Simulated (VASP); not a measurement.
Level of theory: PBE GGA, VASP's PBE PAW potentials (set 64) (plane waves; VASP).

Input for VASP

### POSCAR
```
MnSi
1
    4.5591370000     0.0000000000     0.0000000000
    0.0000000000     4.5591370000     0.0000000000
    0.0000000000     0.0000000000     4.5591370000
Mn Si
4 4
Direct
  0.3635400000   0.1364600000   0.8635400000
  0.1364600000   0.8635400000   0.3635400000
  0.8635400000   0.3635400000   0.1364600000
  0.6364600000   0.6364600000   0.6364600000
  0.6542200000   0.8457800000   0.1542200000
  0.8457800000   0.1542200000   0.6542200000
  0.1542200000   0.6542200000   0.8457800000
  0.3457800000   0.3457800000   0.3457800000
```

**INCAR**
```
SYSTEM = MnSi
PREC = Accurate
ENCUT = 300
EDIFF = 1E-02
NELM = 100
ALGO = Normal
LREAL = .FALSE.
LASPH = .TRUE.
ISMEAR = -1
SIGMA = 0.1
GGA = PE
LMAXMIX = 4
LWAVE = .FALSE.
LCHARG = .FALSE.
ISIF = 2
ISPIN = 2
LORBIT = 11
```

KPOINTS:
```
Automatic mesh
0
Gamma
5 5 5
0 0 0
```

POTCAR, in this order: Mn_pv Si (PBE.64 set). Program: vasp_std. The INCAR's line for the spin-polarised start is left out here.

Output

### OSZICAR
```
       N       E                     dE             d eps       ncg     rms          rms(c)
DAV:   1     0.611577149259E+03    0.61158E+03   -0.26996E+04  2336   0.118E+03
DAV:   2    -0.219379449501E+02   -0.63352E+03   -0.60104E+03  2128   0.393E+02
DAV:   3    -0.648464920985E+02   -0.42909E+02   -0.41481E+02  2440   0.115E+02
DAV:   4    -0.658763717910E+02   -0.10299E+01   -0.10250E+01  2472   0.171E+01
DAV:   5    -0.658945682862E+02   -0.18196E-01   -0.18193E-01  2400   0.246E+00    0.401E+01
DAV:   6    -0.674418146868E+02   -0.15472E+01   -0.98589E+01  2432   0.732E+01    0.276E+01
DAV:   7    -0.616244967504E+02    0.58173E+01   -0.40230E+01  2280   0.486E+01    0.979E+00
DAV:   8    -0.614732738158E+02    0.15122E+00   -0.22964E+00  2440   0.827E+00    0.360E+00
DAV:   9    -0.614496295290E+02    0.23644E-01   -0.25941E-01  2376   0.334E+00    0.162E+00
DAV:  10    -0.614509707193E+02   -0.13412E-02   -0.19222E-02  1600   0.895E-01
   1 F= -.61450971E+02 E0= -.61362494E+02  d E =-.176953E+00  mag=     3.8917
```

**OUTCAR**
```
------------------------ aborting loop because EDIFF is reached ----------------------------------------
  FORCE on cell =-STRESS in cart. coord.  units (eV):
  Direction    XX          YY          ZZ          XY          YZ          ZX
  --------------------------------------------------------------------------------------
  Total       -5.7279954     -5.7279954     -5.7279954      0.0000000      0.0000000      0.0000000
  in kB      -96.8423495    -96.8423495    -96.8423495      0.0000000      0.0000000      0.0000000
  external PRESSURE =     -96.8423495 kB  Pullay stress =       0.0000000 kB
  volume of cell :       94.76
      direct lattice vectors                 reciprocal lattice vectors
     4.559137000  0.000000000  0.000000000     0.219339757  0.000000000  0.000000000
     0.000000000  4.559137000  0.000000000     0.000000000  0.219339757  0.000000000
     0.000000000  0.000000000  4.559137000     0.000000000  0.000000000  0.219339757
 POSITION                                       TOTAL-FORCE (eV/Angst)
 -----------------------------------------------------------------------------------
      1.65743      0.62214      3.93700         0.042082     -0.042082      0.042082
      0.62214      3.93700      1.65743        -0.042082      0.042082      0.042082
      3.93700      1.65743      0.62214         0.042082      0.042082     -0.042082
      2.90171      2.90171      2.90171        -0.042082     -0.042082     -0.042082
      2.98268      3.85603      0.70311         0.060657     -0.060657      0.060657
      3.85603      0.70311      2.98268        -0.060657      0.060657      0.060657
      0.70311      2.98268      3.85603         0.060657      0.060657     -0.060657
      1.57646      1.57646      1.57646        -0.060657     -0.060657     -0.060657
 -----------------------------------------------------------------------------------
    total drift:                               -0.000001     -0.000004      0.000000
  FREE ENERGIE OF THE ION-ELECTRON SYSTEM (eV)
  ---------------------------------------------------
  free  energy   TOTEN  =       -61.4509707193 eV

  energy  without entropy=      -61.2740175176  energy(sigma->0) =      -61.36249412

 total charge

# of ion       s       p       d       tot
------------------------------------------
    1        0.326   6.371   5.254  11.951
    2        0.326   6.371   5.254  11.951
    3        0.326   6.371   5.254  11.951
    4        0.326   6.371   5.254  11.951
    5        0.744   0.893   0.000   1.637
    6        0.744   0.893   0.000   1.637
    7        0.744   0.893   0.000   1.637
    8        0.744   0.893   0.000   1.637
--------------------------------------------------
tot          4.277  29.056  21.016  54.349

 magnetization (x)

# of ion       s       p       d       tot
------------------------------------------
    1        0.001   0.006   1.047   1.054
    2        0.001   0.006   1.047   1.054
    3        0.001   0.006   1.047   1.054
    4        0.001   0.006   1.047   1.054
    5       -0.014  -0.039   0.000  -0.053
    6       -0.014  -0.039   0.000  -0.053
    7       -0.014  -0.039   0.000  -0.053
    8       -0.014  -0.039   0.000  -0.053
--------------------------------------------------
tot         -0.052  -0.131   4.189   4.006
```
(Selected blocks of OUTCAR.)

At this cut-off the stress carries a Pulay error, which pulls relaxed volumes low. The run has a spin-polarised start. Other spin orders were not tried in this run.

The structure comes from a computed database's MnSi entry (cubic, P2_13), with its cell scaled, so the pressure isn't that of a relaxed crystal; how it stands against other phases isn't given here. The cell was not relaxed at this level. The run is one of a series of settings (EDIFF = 1E-02 against the base run), some of them coarse on purpose. Here the loose EDIFF stops the cycle early, so the last digits of the energy, forces and moments aren't converged.
